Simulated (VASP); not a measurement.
Output of a VASP run:

OSZICAR:
```
       N       E                     dE             d eps       ncg     rms          rms(c)
DAV:   1     0.612489986935E+02    0.61249E+02   -0.94986E+03   696   0.149E+03
DAV:   2    -0.176366512768E+02   -0.78886E+02   -0.72404E+02   888   0.269E+02
DAV:   3    -0.217678198586E+02   -0.41312E+01   -0.40952E+01   916   0.553E+01
DAV:   4    -0.219262868697E+02   -0.15847E+00   -0.15836E+00   952   0.986E+00
DAV:   5    -0.219292779811E+02   -0.29911E-02   -0.29909E-02   888   0.110E+00    0.281E+01
DAV:   6    -0.184078165216E+02    0.35215E+01   -0.18596E+01   844   0.311E+01    0.294E+01
DAV:   7    -0.182282725048E+02    0.17954E+00   -0.15331E+00   872   0.931E+00    0.226E+01
DAV:   8    -0.182181808740E+02    0.10092E-01   -0.35374E-01   832   0.563E+00    0.878E+00
DAV:   9    -0.182005385133E+02    0.17642E-01   -0.69100E-02   868   0.216E+00    0.681E-01
DAV:  10    -0.182006972324E+02   -0.15872E-03   -0.89866E-04   880   0.294E-01    0.613E-01
DAV:  11    -0.182009558203E+02   -0.25859E-03   -0.12159E-03   860   0.369E-01    0.106E-01
DAV:  12    -0.182009361682E+02    0.19652E-04   -0.11837E-04   824   0.100E-01    0.153E-01
DAV:  13    -0.182009354767E+02    0.69158E-06   -0.42724E-06   856   0.221E-02    0.466E-02
DAV:  14    -0.182009346321E+02    0.84451E-06   -0.14565E-06   848   0.994E-03    0.149E-02
DAV:  15    -0.182009342491E+02    0.38303E-06   -0.38587E-07   824   0.639E-03    0.176E-03
DAV:  16    -0.182009341930E+02    0.56160E-07   -0.92460E-09   412   0.100E-03
   1 F= -.18200934E+02 E0= -.18200934E+02  d E =-.182009E+02
```

File OUTCAR:
```
------------------------ aborting loop because EDIFF is reached ----------------------------------------
  FORCE on cell =-STRESS in cart. coord.  units (eV):
  Direction    XX          YY          ZZ          XY          YZ          ZX
  --------------------------------------------------------------------------------------
  Total       -1.2668066     -1.2668066     -1.2668066      0.0000000      0.0000000      0.0000000
  in kB      -65.7954989    -65.7954989    -65.7954989      0.0000000      0.0000000      0.0000000
  external PRESSURE =     -65.7954989 kB  Pullay stress =       0.0000000 kB
  volume of cell :       30.85
      direct lattice vectors                 reciprocal lattice vectors
     0.000000000  2.489229330  2.489229330    -0.200865382  0.200865382  0.200865382
     2.489229330  0.000000000  2.489229330     0.200865382 -0.200865382  0.200865382
     2.489229330  2.489229330  0.000000000     0.200865382  0.200865382 -0.200865382
 POSITION                                       TOTAL-FORCE (eV/Angst)
 -----------------------------------------------------------------------------------
      0.00000      0.00000      0.00000         0.000000      0.000000      0.000000
      2.48923      2.48923      2.48923        -0.000000     -0.000000     -0.000000
 -----------------------------------------------------------------------------------
    total drift:                                0.000000      0.000000      0.000000
  FREE ENERGIE OF THE ION-ELECTRON SYSTEM (eV)
  ---------------------------------------------------
  free  energy   TOTEN  =       -18.2009341930 eV

  energy  without entropy=      -18.2009340026  energy(sigma->0) =      -18.20093410

 reached required accuracy - stopping structural energy minimisation
```
(Selected blocks of OUTCAR.)

### POSCAR
```
YN
1
    0.0000000000     2.4892293300     2.4892293300
    2.4892293300     0.0000000000     2.4892293300
    2.4892293300     2.4892293300     0.0000000000
Y N
1 1
Direct
  0.0000000000   0.0000000000   0.0000000000
  0.5000000000   0.5000000000   0.5000000000
```

Question: Write an INCAR and KPOINTS that could have produced this output.

Answer: This is not unique; one that fits is the input of the run itself, PBE GGA, plane waves, VASP's PBE PAW potentials (set 64).

**KPOINTS**
```
Automatic mesh
0
Gamma
8 8 8
0 0 0
```

INCAR:
```
SIGMA=0.05   # width (eV)
PREC=Accurate
ALGO=Normal
LWAVE=F
ISMEAR=0
LREAL=F   # projection in real space or not
GGA=PE   # PBE
NSW=30
IBRION=2
LCHARG=F
LASPH=T
EDIFF=1E-7
ENCUT=600   # plane-wave cut-off (eV)
LMAXMIX=4
ISIF=2   # forces and stress, cell fixed
EDIFFG=-0.01   # ionic stop
SYSTEM=YN
NELM=100   # most electronic steps
```

POTCAR, in this order: Y_sv N (PBE.64 set). Program: vasp_std.

The compound is YN in the rock salt structure. This cell was strained or had an atom moved on purpose.
